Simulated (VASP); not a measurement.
Calculation: optB88-vdW, VASP's PBE PAW potentials (set 64) (plane waves; VASP).

Input for VASP

INCAR:
```
! general
SYSTEM   = CdSe
PREC     = Accurate
ENCUT    = 520
LREAL    = .False.
LASPH    = .True.

! electronic loop
EDIFF    = 1E-7
NELM     = 100
ALGO     = Normal
LMAXMIX  = 4

! smearing
ISMEAR   = 0
SIGMA    = 0.05

! functional
GGA      = BO
LUSE_VDW = .True.
AGGAC    = 0.0
PARAM1   = 0.1833333333
PARAM2   = 0.22

! ions
IBRION   = 2
NSW      = 30
ISIF     = 4
EDIFFG   = -0.01

! output
LWAVE    = .False.
LCHARG   = .False.
```

**POSCAR**
```
CdSe
1
    2.2315343119    -3.8651305530     0.0000000000
    2.2315343119     3.8651305530     0.0000000000
    0.0000000000     0.0000000000     7.2755422611
Cd Se
2 2
Direct
  0.6666670000   0.3333330000   0.5000584384
  0.3333330000   0.6666670000   0.0000584384
  0.6666670000   0.3333330000   0.8759415616
  0.3333330000   0.6666670000   0.3759415616
```

KPOINTS:
```
Automatic mesh
0
gamma
  6 6 3
```

POTCAR, in this order: Cd Se (PBE.64 set). Program: vasp_std.

What VASP printed:

OUTCAR:
```
 ion  position               nearest neighbor table
   1  0.667  0.333  0.500-   4 2.73   4 2.73   4 2.73   3 2.73
   2  0.333  0.667  0.000-   3 2.73   3 2.73   3 2.73   4 2.73
   3  0.667  0.333  0.876-   2 2.73   2 2.73   2 2.73   1 2.73
   4  0.333  0.667  0.376-   1 2.73   1 2.73   1 2.73   2 2.73
  LATTYP: Found a hexagonal cell.
 ALAT       =     4.4630684038
 C/A-ratio  =     1.6301659762
 Subroutine PRICEL returns:
 Original cell was already a primitive cell.
 Subroutine GETGRP returns: Found 12 space group operations
The static configuration has the point symmetry C_3v.
 The point group associated with its full space group is C_6v.
The dynamic configuration has the point symmetry C_3v.
 Subroutine INISYM returns: Found 12 space group operations
 Subroutine IBZKPT returns following result:
 Found     14 irreducible k-points:

 Following reciprocal coordinates:
            Coordinates               Weight
  0.000000  0.000000  0.000000      1.000000
  0.166667 -0.000000  0.000000      6.000000
  0.333333  0.000000  0.000000      6.000000
  0.500000 -0.000000  0.000000      3.000000
  0.166667  0.166667  0.000000      6.000000
  0.333333  0.166667  0.000000     12.000000
  0.333333  0.333333  0.000000      2.000000
  0.000000  0.000000  0.333333      2.000000
  0.166667 -0.000000  0.333333     12.000000
  0.333333  0.000000  0.333333     12.000000
  0.500000 -0.000000  0.333333      6.000000
  0.166667  0.166667  0.333333     12.000000
  0.333333  0.166667  0.333333     24.000000
  0.333333  0.333333  0.333333      4.000000
   k-points           NKPTS =     14   k-points in BZ     NKDIM =     14   number of bands    NBANDS=     22
   number of dos      NEDOS =    301   number of ions     NIONS =      4
   total plane-waves  NPLWV =  69984
   dimension x,y,z NGX =    36 NGY =   36 NGZ =   54
   dimension x,y,z NGXF=    72 NGYF=   72 NGZF=  108
   ions per type =               2   2
   PREC   = accura    normal or accurate (medium, high low for compatibility)
   ISTART =      0    job   : 0-new  1-cont  2-samecut
   ICHARG =      2    charge: 1-file 2-atom 10-const
   ISPIN  =      1    spin polarized calculation?
   LNONCOLLINEAR =      F non collinear calculations
   LSORBIT =      F    spin-orbit coupling
   INIWAV =      1    electr: 0-lowe 1-rand  2-diag
   ENCUT  =  520.0 eV  38.22 Ry    6.18 a.u.   8.30  8.30 13.53*2*pi/ulx,y,z
   NELM   =    100;   NELMIN=  2; NELMDL= -5     # of ELM steps
   EDIFF  = 0.1E-06   stopping-criterion for ELM
   LREAL  =      F    real-space projection
   NLSPLINE    = F    spline interpolate recip. space projectors
   LMAXMIX     =    4 max onsite mixed and CHGCAR
   VOSKOWN=      0    Vosko Wilk Nusair interpolation
   EDIFFG = -.1E-01   stopping-criterion for IOM
   NSW    =     30    number of steps for IOM
   NBLOCK =      1;   KBLOCK =     30    inner block; outer block
   IBRION =      2    ionic relax: 0-MD 1-quasi-New 2-CG
   NFREE  =      1    steps in history (QN), initial steepest desc. (CG)
   ISIF   =      4    stress and relaxation
   ISYM   =      2    0-nonsym 1-usesym 2-fastsym
   TEIN   =    0.0    initial temperature
   TEBEG  =    0.0;   TEEND  =   0.0 temperature during run
   SMASS  =  -3.00    Nose mass-parameter (am)
   PSTRESS=    0.0 pullay stress
   NELECT =      36.0000    total number of electrons
   EFERMI =   0.00;   METHOD = LEGACY
   ISMEAR =     0;   SIGMA  =   0.05  broadening in eV -4-tet -1-fermi 0-gaus
   IALGO  =     38    algorithm
   LDIAG  =      T    sub-space diagonalisation (order eigenvalues)
   IMIX   =      4    mixing-type and parameters
     AMIX     =   0.40;   BMIX     =  1.00
     AMIX_MAG =   1.60;   BMIX_MAG =  1.00
     AMIN     =   0.10
   GGA     = BO    functional components
...
```

OSZICAR:
```
       N       E                     dE             d eps       ncg     rms          rms(c)
DAV:   1     0.246738327317E+03    0.24674E+03   -0.17291E+04   616   0.146E+03
DAV:   2     0.115634426081E+02   -0.23517E+03   -0.22932E+03   690   0.338E+02
DAV:   3    -0.169442457442E+01   -0.13258E+02   -0.13204E+02   736   0.799E+01
DAV:   4    -0.182069922215E+01   -0.12627E+00   -0.12621E+00   682   0.764E+00
DAV:   5    -0.182179425208E+01   -0.10950E-02   -0.10950E-02   748   0.672E-01    0.708E+00
DAV:   6    -0.100453987951E+01    0.81725E+00   -0.19280E+00   698   0.120E+01    0.570E+00
DAV:   7    -0.978590471420E+00    0.25949E-01   -0.49422E-01   694   0.380E+00    0.254E+00
DAV:   8    -0.978291586781E+00    0.29888E-03   -0.39894E-02   682   0.213E+00    0.308E-01
DAV:   9    -0.977878059184E+00    0.41353E-03   -0.73075E-03   706   0.945E-01    0.825E-02
DAV:  10    -0.978007658192E+00   -0.12960E-03   -0.66798E-04   670   0.275E-01    0.653E-02
DAV:  11    -0.978064172471E+00   -0.56514E-04   -0.15145E-04   694   0.868E-02    0.178E-02
DAV:  12    -0.978045858040E+00    0.18314E-04   -0.62303E-05   688   0.632E-02    0.378E-03
DAV:  13    -0.978046319010E+00   -0.46097E-06   -0.61826E-06   682   0.153E-02    0.221E-03
DAV:  14    -0.978046330630E+00   -0.11620E-07   -0.26679E-07   630   0.509E-03
   1 F= -.97804633E+00 E0= -.97804615E+00  d E =-.978046E+00
       N       E                     dE             d eps       ncg     rms          rms(c)
DAV:   1    -0.978326448130E+00   -0.28013E-03   -0.11224E-02   616   0.771E-01    0.773E-02
DAV:   2    -0.978174306554E+00    0.15214E-03   -0.21172E-04   718   0.146E-01    0.415E-02
DAV:   3    -0.978101569038E+00    0.72738E-04   -0.13646E-04   682   0.936E-02    0.129E-02
DAV:   4    -0.978101316427E+00    0.25261E-06   -0.17541E-05   694   0.383E-02    0.734E-03
DAV:   5    -0.978101068240E+00    0.24819E-06   -0.64159E-07   718   0.701E-03    0.215E-03
DAV:   6    -0.978101093015E+00   -0.24775E-07   -0.13146E-07   408   0.269E-03
   2 F= -.97810109E+00 E0= -.97810091E+00  d E =-.547624E-04
```

### OUTCAR
```
------------------------ aborting loop because EDIFF is reached ----------------------------------------
  FORCE on cell =-STRESS in cart. coord.  units (eV):
  Direction    XX          YY          ZZ          XY          YZ          ZX
  --------------------------------------------------------------------------------------
  Total       -1.8960072     -1.8960069     -1.8544891      0.0000000     -0.0000000      0.0000000
  in kB      -24.2040172    -24.2040142    -23.6740065      0.0000000     -0.0000000      0.0000000
  external PRESSURE =     -24.0273460 kB  Pullay stress =       0.0000000 kB
  volume of cell :      125.51
      direct lattice vectors                 reciprocal lattice vectors
     2.230662008 -3.863619689 -0.000000000     0.224148705 -0.129412323  0.000000000
     2.230662008  3.863619689 -0.000000000     0.224148705  0.129412323  0.000000000
    -0.000000000  0.000000000  7.281233579     0.000000000  0.000000000  0.137339366
  FREE ENERGIE OF THE ION-ELECTRON SYSTEM (eV)
  ---------------------------------------------------
  free  energy   TOTEN  =        -0.9781010930 eV

  energy  without entropy=       -0.9781007206  energy(sigma->0) =       -0.97810091

 reached required accuracy - stopping structural energy minimisation
```
(Selected blocks of OUTCAR.)

File CONTCAR:
```
CdSe
   1.00000000000000
     2.2306620075201327   -3.8636196893226953   -0.0000000000000000
     2.2306620075201327    3.8636196893226953   -0.0000000000000000
    -0.0000000000000000    0.0000000000000000    7.2812335792900429
  Cd              Se
     2     2
Direct
     0.6666669999999968    0.3333330000000032    0.5000638921900397
     0.3333330000000032    0.6666669999999968    0.0000638921900396
     0.6666669999999968    0.3333330000000032    0.8759361078099651
     0.3333330000000032    0.6666669999999968    0.3759361078099651
```

The compound is CdSe in the wurtzite structure. This cell is one point of a volume scan, at 1.06 of the reference volume. Symmetry was kept, so distortions that lower it aren't found.
